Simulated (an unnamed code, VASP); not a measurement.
# WO2: VASP beside the unnamed code, part 2 of 3

One calculation is typed for both programs; each brings its own data sets. How far apart do they land? The cell is taken from a series of runs on this material, whose earlier steps may have relaxed, scaled, displaced or heated it; both programs get it as it stands.

VASP 6.6.1 and the unnamed code.

So far: Starting point; the unnamed code: zone-centre phonons, LDA, pair 1.

## Step 3: VASP: zone-centre phonons, LDA, pair 1

Level of this step: LDA, no spin polarisation; plane waves and PAW (W, O) (VASP).

The same cell, functional (in two slightly different forms) and mesh now go to VASP, with its own data sets.

Lines of VASP's logs that name or quote its potential files are left out.

Contents of INCAR:

```
SYSTEM = WO2
PREC = Accurate
ENCUT = 600
EDIFF = 1E-08
NELM = 120
ISMEAR = 0
SIGMA = 0.01
LREAL = .FALSE.
ALGO = Normal
GGA = PW92
NBANDS = 15
LASPH = .TRUE.
LORBIT = 11
LWAVE = .FALSE.
LCHARG = .FALSE.
ISIF = 2
IBRION = 8
GGA_COMPAT = .FALSE.
EFERMI = MIDGAP
NELMDL = -8
KPAR = 2
```

Contents of POSCAR:

```
WO2
1.0
    2.7089442120      0.0000000000      0.0000000000
   -1.3544721060      2.3460145050      0.0000000000
    0.0000000000      0.0000000000     28.7000000000
W O
1 2
Direct
    0.3333333333      0.6666666667      0.3484320557
    0.6666666666      0.3333333334      0.3917114154
    0.6666666666      0.3333333334      0.3051526961
```

Contents of KPOINTS:

```
Automatic mesh
0
Gamma
12 12 1
0 0 0
```

PAW data sets: W and O (LDA family, release 64).

Command:

```bash
$ mpirun -np 2 vasp_std
```

Numbers of over 12 decimals in the logs are rounded to 6 here.

The program printed:

```text
[banner, memory and clock lines left out]
running    2 mpi-ranks, on    1 nodes
 distrk:  each k-point on    1 cores,    2 groups
 distr:  one band on    1 cores,    1 groups

 POSCAR found type information on POSCAR W O
 POSCAR found :  2 types and       3 ions
|                                                                             |
|               ----> ADVICE to this user running VASP <----                  |
|                                                                             |
|     You enforced a specific xc type in the INCAR file but a different       |
|     [... a line on the potential file left out ...]
|     I HOPE YOU KNOW WHAT YOU ARE DOING!                                     |
|                                                                             |

 LDA part: xc-table for (Slater(with rela. corr.)+PW92), standard interpolation
 POSCAR, INCAR and KPOINTS ok, starting setup
 FFT: planning ... GRIDC
 FFT: planning ... GRID_SOFT
 FFT: planning ... GRID
 WAVECAR not read
 entering main loop
       N       E                     dE             d eps       ncg     rms          rms(c)
DAV:   1     0.181700251506E+03    0.18170E+03   -0.72993E+03   570   0.100E+03
DAV:   2    -0.140882761215E+02   -0.19579E+03   -0.17985E+03   995   0.221E+02
DAV:   3    -0.352777088330E+02   -0.21189E+02   -0.21005E+02   801   0.969E+01
DAV:   4    -0.355682085523E+02   -0.29050E+00   -0.28970E+00   675   0.136E+01
DAV:   5    -0.355717281342E+02   -0.35196E-02   -0.35188E-02   780   0.134E+00
DAV:   6    -0.355717972129E+02   -0.69079E-04   -0.69078E-04   682   0.185E-01
DAV:   7    -0.355717991922E+02   -0.19793E-05   -0.19792E-05   815   0.258E-02
DAV:   8    -0.355717992617E+02   -0.69487E-07   -0.69545E-07   682   0.451E-03    0.460E+01
DAV:   9    -0.318862675631E+02    0.36855E+01   -0.14212E+01   815   0.353E+01    0.158E+01
DAV:  10    -0.316740480108E+02    0.21222E+00   -0.29873E+00   759   0.185E+01    0.144E+01
DAV:  11    -0.314385264655E+02    0.23552E+00   -0.43583E-01   754   0.746E+00    0.329E+00
DAV:  12    -0.314353413771E+02    0.31851E-02   -0.46869E-02   675   0.196E+00    0.101E+00
DAV:  13    -0.314352937654E+02    0.47612E-04   -0.61561E-04   794   0.207E-01    0.647E-01
DAV:  14    -0.314352438877E+02    0.49878E-04   -0.40237E-04   717   0.129E-01    0.282E-01
[...]
DAV:  22    -0.314353909835E+02   -0.17616E-05   -0.33058E-08   633   0.675E-04    0.156E-04
DAV:  23    -0.314353925831E+02   -0.15997E-05   -0.60569E-08   693   0.675E-04    0.637E-04
DAV:  24    -0.314353928248E+02   -0.24163E-06   -0.41552E-09   589   0.212E-04    0.292E-04
DAV:  25    -0.314353930019E+02   -0.17716E-06   -0.17745E-09   544   0.172E-04    0.588E-05
DAV:  26    -0.314353930304E+02   -0.28469E-07   -0.11090E-10   593   0.711E-05    0.192E-05
DAV:  27    -0.314353930725E+02   -0.42105E-07   -0.22590E-10   446   0.716E-05    0.429E-05
DAV:  28    -0.314353930841E+02   -0.11580E-07    0.61511E-12   558   0.386E-05    0.592E-06
DAV:  29    -0.314353930878E+02   -0.37562E-08    0.24020E-11   586   0.277E-05
   1 F= -.31435393E+02 E0= -.31435393E+02  d E =0.000000E+00
 Linear response reoptimize wavefunctions to high precision
DAV:   1    -0.314353930882E+02   -0.34106E-09    0.50661E-11   607   0.981E-06
DAV:   2    -0.314353930882E+02   -0.72760E-11    0.47125E-11   649   0.373E-06
 Linear response DOF=           4
 Linear response progress:
  Degree of freedom:   1/  4
       N       E                     dE             d eps       ncg     rms          rms(c)
RMM:   1    -0.108879408555E+00   -0.10888E+00   -0.87411E-02  4849   0.211E+00
RMM:   2    -0.102646597571E+00    0.62328E-02   -0.36424E-03  3468   0.447E-01    0.360E-01
RMM:   3    -0.101685171291E+00    0.96143E-03   -0.35531E-04  3444   0.118E-01    0.217E-01
RMM:   4    -0.101323799925E+00    0.36137E-03   -0.67832E-04  3475   0.160E-01    0.213E-02
RMM:   5    -0.101361583663E+00   -0.37784E-04   -0.10125E-05  3592   0.220E-02    0.317E-03
RMM:   6    -0.101363879703E+00   -0.22960E-05   -0.84545E-08  3654   0.281E-03    0.433E-04
RMM:   7    -0.101362754548E+00    0.11252E-05   -0.14515E-08  3915   0.828E-04    0.244E-04
RMM:   8    -0.101362917497E+00   -0.16295E-06   -0.54674E-08  3807   0.182E-04    0.525E-05
RMM:   9    -0.101362920316E+00   -0.28184E-08   -0.81482E-08  3980   0.477E-05    0.235E-05
 first order change of Fermi-energy   0.14923E+01
 force on displaced ion       1 direction 1 : -31.805   0.003   0.000
 Linear response progress:
  Degree of freedom:   2/  4
       N       E                     dE             d eps       ncg     rms          rms(c)
RMM:   1    -0.188212576406E+00   -0.18821E+00   -0.86260E-02  1537   0.275E+00
RMM:   2    -0.163074746815E+00    0.25138E-01   -0.15217E-02   912   0.766E-01    0.263E-01
RMM:   3    -0.160288810734E+00    0.27859E-02   -0.28128E-03   946   0.379E-01    0.114E-01
RMM:   4    -0.159773849655E+00    0.51496E-03   -0.68689E-04   951   0.150E-01    0.731E-02
RMM:   5    -0.159711606009E+00    0.62244E-04   -0.26247E-04   960   0.144E-01    0.251E-02
RMM:   6    -0.159839401598E+00   -0.12780E-03   -0.53023E-05   955   0.386E-02    0.336E-03
RMM:   7    -0.159830319571E+00    0.90820E-05    0.10484E-05   940   0.771E-03    0.163E-03
RMM:   8    -0.159830946718E+00   -0.62715E-06    0.33865E-06   978   0.878E-03    0.932E-04
RMM:   9    -0.159832960093E+00   -0.20134E-05   -0.20034E-06   980   0.362E-03    0.357E-04
RMM:  10    -0.159832456015E+00    0.50408E-06    0.48260E-07  1024   0.145E-03    0.213E-04
RMM:  11    -0.159832938313E+00   -0.48230E-06   -0.18839E-07  1064   0.148E-03    0.104E-04
RMM:  12    -0.159833015636E+00   -0.77323E-07   -0.21546E-07  1046   0.535E-04    0.911E-05
RMM:  13    -0.159833055933E+00   -0.40298E-07    0.12956E-07  1054   0.277E-04    0.451E-05
RMM:  14    -0.159833038440E+00    0.17493E-07    0.10739E-07  1018   0.134E-04    0.283E-05
RMM:  15    -0.159833030382E+00    0.80583E-08   -0.28888E-08  1063   0.206E-04    0.157E-05
 first order change of Fermi-energy   0.87676E-04
 force on displaced ion       1 direction 3 :   0.000  -0.000 -60.394
 Linear response progress:
  Degree of freedom:   3/  4
       N       E                     dE             d eps       ncg     rms          rms(c)
RMM:   1    -0.348003527958E+00   -0.34800E+00    0.26506E-01  4664   0.432E+00
RMM:   2    -0.340493344254E+00    0.75102E-02   -0.68019E-03  3348   0.675E-01    0.282E-01
RMM:   3    -0.341619864341E+00   -0.11265E-02   -0.45469E-04  3143   0.150E-01    0.163E-01
RMM:   4    -0.343300928584E+00   -0.16811E-02   -0.35354E-04  3002   0.136E-01    0.206E-02
RMM:   5    -0.343108668817E+00    0.19226E-03   -0.16695E-05  3545   0.290E-02    0.339E-03
RMM:   6    -0.343039623189E+00    0.69046E-04   -0.77229E-07  3378   0.665E-03    0.737E-04
RMM:   7    -0.343041926987E+00   -0.23038E-05   -0.64369E-08  3847   0.167E-03    0.229E-04
RMM:   8    -0.343042923673E+00   -0.99669E-06    0.33658E-08  4010   0.305E-04    0.823E-05
RMM:   9    -0.343043391100E+00   -0.46743E-06    0.62880E-09  4009   0.717E-05    0.406E-05
RMM:  10    -0.343043471562E+00   -0.80463E-07    0.41403E-08  3965   0.298E-05    0.615E-06
RMM:  11    -0.343043478676E+00   -0.71137E-08    0.16951E-09  4022   0.722E-06    0.202E-06
 first order change of Fermi-energy  -0.74618E+00
 force on displaced ion       2 direction 1 : -16.662   0.000   0.001
 Linear response progress:
  Degree of freedom:   4/  4
       N       E                     dE             d eps       ncg     rms          rms(c)
RMM:   1    -0.422845061095E+00   -0.42285E+00    0.26826E-01  1129   0.435E+00
RMM:   2    -0.407806339902E+00    0.15039E-01   -0.79047E-03   888   0.752E-01    0.731E-01
RMM:   3    -0.407969077001E+00   -0.16274E-03   -0.28107E-03   951   0.366E-01    0.398E-01
RMM:   4    -0.408862116186E+00   -0.89304E-03   -0.96146E-04   931   0.177E-01    0.193E-01
RMM:   5    -0.408988679654E+00   -0.12656E-03   -0.53257E-04   964   0.157E-01    0.269E-02
RMM:   6    -0.408723245041E+00    0.26543E-03   -0.43881E-05   958   0.451E-02    0.132E-02
RMM:   7    -0.408644621258E+00    0.78624E-04   -0.55562E-06   984   0.162E-02    0.156E-03
RMM:   8    -0.408622655822E+00    0.21965E-04   -0.23893E-07   942   0.259E-03    0.102E-03
RMM:   9    -0.408596907431E+00    0.25748E-04   -0.39435E-07   955   0.297E-03    0.492E-04
RMM:  10    -0.408574303206E+00    0.22604E-04   -0.67896E-07  1019   0.305E-03    0.251E-04
RMM:  11    -0.408570085123E+00    0.42181E-05   -0.14495E-08  1032   0.687E-04    0.148E-04
RMM:  12    -0.408565994797E+00    0.40903E-05   -0.63631E-08  1071   0.685E-04    0.697E-05
RMM:  13    -0.408564350117E+00    0.16447E-05   -0.72541E-08  1074   0.375E-04    0.468E-05
RMM:  14    -0.408563065751E+00    0.12844E-05   -0.34179E-09  1072   0.245E-04    0.190E-05
RMM:  15    -0.408562457186E+00    0.60857E-06   -0.33202E-08  1059   0.194E-04    0.101E-05
RMM:  16    -0.408562292956E+00    0.16423E-06    0.10934E-08  1012   0.665E-05    0.591E-06
RMM:  17    -0.408562133132E+00    0.15982E-06    0.21278E-08  1024   0.720E-05    0.278E-06
RMM:  18    -0.408562083468E+00    0.49664E-07    0.60539E-10  1003   0.375E-05    0.145E-06
RMM:  19    -0.408562088156E+00   -0.46878E-08    0.66178E-09   938   0.165E-05    0.720E-07
 first order change of Fermi-energy  -0.48116E+01
 force on displaced ion       2 direction 3 :   0.000  -0.000 -31.906
 Linear response finished
```

OUTCAR, selected parts (step 3):

```text
ion  position               nearest neighbor table
   1  0.333  0.667  0.348-   3 2.00   3 2.00   3 2.00   2 2.00   2 2.00   2 2.00
   2  0.667  0.333  0.392-   1 2.00   1 2.00   1 2.00
   3  0.667  0.333  0.305-   1 2.00   1 2.00   1 2.00

  LATTYP: Found a hexagonal cell.
 ALAT       =     2.7089442120
 C/A-ratio  =    10.5945334248

 Subroutine GETGRP returns: Found 12 space group operations
 (whereof  6 operations were pure point group operations)

The static configuration has the point symmetry C_3v.
 The point group associated with its full space group is D_3h.

 Found     19 irreducible k-points:

   k-points           NKPTS =     19   k-points in BZ     NKDIM =     19   number of bands    NBANDS=     15

   dimension x,y,z NGX =    24 NGY =   24 NGZ =  240
   dimension x,y,z NGXF=    48 NGYF=   48 NGZF=  480

   ENCUT  =  600.0 eV  44.10 Ry    6.64 a.u.   5.41  5.41 57.32*2*pi/ulx,y,z

   NELECT =      18.0000    total number of electrons

 k-points in reciprocal lattice and weights: Automatic mesh
   0.00000000  0.00000000  0.00000000       0.007
   0.08333333 -0.00000000  0.00000000       0.042
   0.16666667 -0.00000000  0.00000000       0.042
   0.25000000  0.00000000  0.00000000       0.042
   0.33333333 -0.00000000  0.00000000       0.042
   0.41666667  0.00000000  0.00000000       0.042
   0.50000000  0.00000000  0.00000000       0.021
   0.08333333  0.08333333  0.00000000       0.042
   0.16666667  0.08333333  0.00000000       0.083
[...]
0.33333333  0.25000000  0.00000000       0.083
   0.33333333  0.33333333  0.00000000       0.014

 average (electrostatic) potential at core
       1 -51.8112       2 -82.2137       3 -82.2137

  Total        5.4906878      5.4906878      0.5679121      0.0000000      0.0000000      0.0000000
  in kB       48.2308242     48.2308242      4.9886043      0.0000000      0.0000000      0.0000000
  external PRESSURE =      33.8167509 kB  Pullay stress =       0.0000000 kB

  energy-cutoff  :      600.00
  volume of cell :      182.39
      direct lattice vectors                 reciprocal lattice vectors
     2.708944212  0.000000000  0.000000000     0.369147506  0.213127412  0.000000000
    -1.354472106  2.346014505  0.000000000     0.000000000  0.426254824  0.000000000
     0.000000000  0.000000000 28.700000000     0.000000000  0.000000000  0.034843206

 POSITION                                       TOTAL-FORCE (eV/Angst)
 -----------------------------------------------------------------------------------
     -0.00000      1.56401     10.00000         0.000000      0.000000     -0.000000
      1.35447      0.78200     11.24212        -0.000000     -0.000000      0.264603
      1.35447      0.78200      8.75788         0.000000      0.000000     -0.264603
 -----------------------------------------------------------------------------------
    total drift:                                0.000001     -0.000000      0.000055

 Eigenvectors and eigenvalues of the dynamical matrix
 ----------------------------------------------------

   1 f  =   23.278759 THz   146.264758 2PiTHz  776.495825 cm-1    96.273169 meV
             X         Y         Z           dx          dy          dz
     -0.000000  1.564010 10.000000    -0.000000   -0.000000   -0.384908
      1.354472  0.782005 11.242118    -0.000000   -0.000000    0.652628
      1.354472  0.782005  8.757882     0.000000    0.000000    0.652628

   2 f  =   22.652144 THz   142.327618 2PiTHz  755.594191 cm-1    93.681698 meV
             X         Y         Z           dx          dy          dz
     -0.000000  1.564010 10.000000    -0.000000   -0.000000    0.000000
      1.354472  0.782005 11.242118    -0.000000   -0.000000    0.707107
      1.354472  0.782005  8.757882     0.000000    0.000000   -0.707107

   3 f  =   16.882142 THz   106.073627 2PiTHz  563.127647 cm-1    69.818898 meV
             X         Y         Z           dx          dy          dz
     -0.000000  1.564010 10.000000    -0.385159   -0.000000    0.000000
      1.354472  0.782005 11.242118     0.652554    0.000001    0.000000
      1.354472  0.782005  8.757882     0.652554    0.000001    0.000000

   4 f  =   16.882142 THz   106.073627 2PiTHz  563.127647 cm-1    69.818898 meV
             X         Y         Z           dx          dy          dz
     -0.000000  1.564010 10.000000     0.000000   -0.385159   -0.000000
      1.354472  0.782005 11.242118    -0.000001    0.652554   -0.000000
      1.354472  0.782005  8.757882    -0.000001    0.652554   -0.000000

   5 f  =   16.318253 THz   102.530606 2PiTHz  544.318319 cm-1    67.486840 meV
             X         Y         Z           dx          dy          dz
     -0.000000  1.564010 10.000000    -0.000000   -0.000000    0.000000
      1.354472  0.782005 11.242118    -0.707107   -0.000005    0.000000
      1.354472  0.782005  8.757882     0.707107    0.000005    0.000000

   6 f  =   16.318253 THz   102.530606 2PiTHz  544.318319 cm-1    67.486840 meV
             X         Y         Z           dx          dy          dz
     -0.000000  1.564010 10.000000     0.000000   -0.000000    0.000000
      1.354472  0.782005 11.242118    -0.000005    0.707107    0.000000
      1.354472  0.782005  8.757882     0.000005   -0.707107    0.000000

   7 f/i=    0.002296 THz     0.014428 2PiTHz    0.076595 cm-1     0.009497 meV
             X         Y         Z           dx          dy          dz
     -0.000000  1.564010 10.000000    -0.896889   -0.217355    0.000000
      1.354472  0.782005 11.242118    -0.264687   -0.064145    0.000000
      1.354472  0.782005  8.757882    -0.264687   -0.064145    0.000000

   8 f/i=    0.002296 THz     0.014428 2PiTHz    0.076595 cm-1     0.009497 meV
             X         Y         Z           dx          dy          dz
     -0.000000  1.564010 10.000000     0.217355   -0.896889    0.000000
      1.354472  0.782005 11.242118     0.064145   -0.264687    0.000000
      1.354472  0.782005  8.757882     0.064145   -0.264687    0.000000

   9 f/i=    0.003171 THz     0.019925 2PiTHz    0.105777 cm-1     0.013115 meV
             X         Y         Z           dx          dy          dz
     -0.000000  1.564010 10.000000    -0.000000    0.000000    0.922955
      1.354472  0.782005 11.242118    -0.000000    0.000000    0.272171
      1.354472  0.782005  8.757882    -0.000000    0.000000    0.272171

 ELASTIC MODULI CONTR FROM IONIC RELAXATION (kBar)
 Direction    XX          YY          ZZ          XY          YZ          ZX
 --------------------------------------------------------------------------------
 XX        -157.7880   -123.6877   -354.6170      0.0000     -0.0000      0.0000
 YY        -123.6877   -157.7880   -354.6170      0.0000      0.0000      0.0000
 ZZ        -354.6170   -354.6170   -893.5278      0.0000      0.0000      0.0000
 XY           0.0000      0.0000      0.0000    -17.0501      0.0000      0.0000
 YZ          -0.0000      0.0000      0.0000      0.0000   -428.0771      0.0000
 ZX           0.0000      0.0000      0.0000      0.0000      0.0000   -519.8554
 --------------------------------------------------------------------------------
```

This run has no spin polarisation, so a moment on W, if there is one, isn't seen. Energies printed during the response cycles are not total energies of the cell. The data set W keeps the semicore shell frozen, which is cheaper and a little less accurate.

## Step 4: Side by side

Known differences besides the potentials themselves: fixed occupations in the unnamed code, narrow Gaussian smearing in VASP; the unnamed code cuts the interaction across the vacuum, VASP repeats the sheet without a dipole correction; the data sets hold 26 valence electrons in the unnamed code (on its PAW soft_1 files) and 18 in VASP; the cutoff is 420 eV in the unnamed code and 600 eV in VASP; VASP's log shows a relativistic correction to its local exchange, the unnamed code's none. Total energies have different zeros and are not compared.

Compared:

```tsv
quantity	unnamed code	VASP	difference
optical mode 1 to 2 (cm⁻¹)	529.8	544.3	-2.67 %
optical mode 3 to 4 (cm⁻¹)	546.7	563.1	-2.92 %
optical mode 5 (cm⁻¹)	739.4	755.6	-2.14 %
optical mode 6 (cm⁻¹)	765.4	776.5	-1.42 %
```

Modes are paired by rising frequency, not by their patterns, so a pair may set unlike modes beside each other; they are those without the splitting of longitudinal modes. Where the cell holds vacuum, a pressure given here is an average over it and none of the material.

[end of part 2 of 3]

[Lines on the potential files, build, host, timing and source positions are cut from VASP's logs without a mark.]

[Logs are printed without paths, hosts, clocks, repeated set-up lines and the standing remarks that a program may print on its own settings, such as how far it seeks lower states.]

[Hosts, paths, dates, database ids (printed as entryN), source tags and the programs' standing remarks are cut or masked in the printed files.]

[VASP runs that did not converge can be left out without a line of their own.]
